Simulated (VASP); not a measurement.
Wanted: the native input for a VASP 6.6.1 run.

- Task: single point
- Functional: PBE
- Potentials or basis: VASP PAW PBE potentials, release 64 (Na_pv, H, Ca_sv, Se)
- Cutoff: 520 eV
- k mesh: 4 × 4 × 1
- Occupations: methfessel-paxton, width 0.15 eV
- Spin: no spin polarisation
- Dipole correction: no
- Further INCAR settings: LREAL = Auto; ALGO = Fast; EDIFF = 1e-06; NBANDS = 66

The structure of Na3Ca5H3Se5 (an interface model) lies in POSCAR:

```
Na3Ca5H3Se5
1.0
   -3.7006140000     -0.0116070000      0.0127600000
   -1.8402550000      3.3778100000      0.0358020000
    0.0926430000     -0.2466630000    -28.3387100000
Na H Ca Se
3 3 5 5
Direct
    0.2161722051      0.6966743856      0.9787831801
    0.7428615793      0.4089803165      0.8978663541
    0.5454037743      0.0441306820      0.8049669275
    0.5071921669      0.0748998441      0.9459564792
    0.1978129201      0.6677007562      0.8506516039
    0.8500790507      0.3849729957      0.7801120027
    0.2319127057      0.7862954412      0.6439830591
    0.8717119309      0.4198996557      0.4906017349
    0.5809692011      0.0209844405      0.3345582580
    0.2623462757      0.6817707138      0.1969524475
    0.8551753995      0.3737717468      0.0565221499
    0.9631031918      0.3233774393      0.7215667105
    0.5258327387      0.1222523391      0.5543589141
    0.2278857553      0.7521517353      0.4233046020
    0.8517309407      0.3876222487      0.2649333981
    0.5994983433      0.0271251911      0.1235952072
```

The cell was built by a generator and needn't be a form met in nature.

These files were run (other wordings do the same):

INCAR

```
PREC = Accurate ; ENCUT = 520
EDIFF = 1E-6 ; ISMEAR = 1
SIGMA = 0.15 ; LREAL = Auto
LASPH = T ; NELM = 100
ALGO = Fast ; ISIF = 2
LWAVE = F ; LCHARG = F
GGA = PE ; NBANDS = 66
```

KPOINTS

```
Automatic mesh
0
Gamma
  4 4 1
```

Potentials or basis: VASP PAW PBE potentials, release 64 (Na_pv, H, Ca_sv, Se).

Command:

```bash
$ cat potpaw_PBE.64/Na_pv/POTCAR potpaw_PBE.64/H/POTCAR potpaw_PBE.64/Ca_sv/POTCAR potpaw_PBE.64/Se/POTCAR > POTCAR
$ mpirun -np 1 vasp_std > vasp.out
```

It gave:

* Pressure: 2.2 GPa
* Largest force: 1.808 eV/Å
* Band gap on the k mesh: none (metal or under the smearing width)

Caveat: the k mesh is coarse (spacing up to 0.48 Å⁻¹), so the values aren't converged.

It took 8.8 min on 1 thread of Intel(R) Xeon(R) Platinum 8488C (Sapphire Rapids) (shared host), peak memory 0.51 GiB.
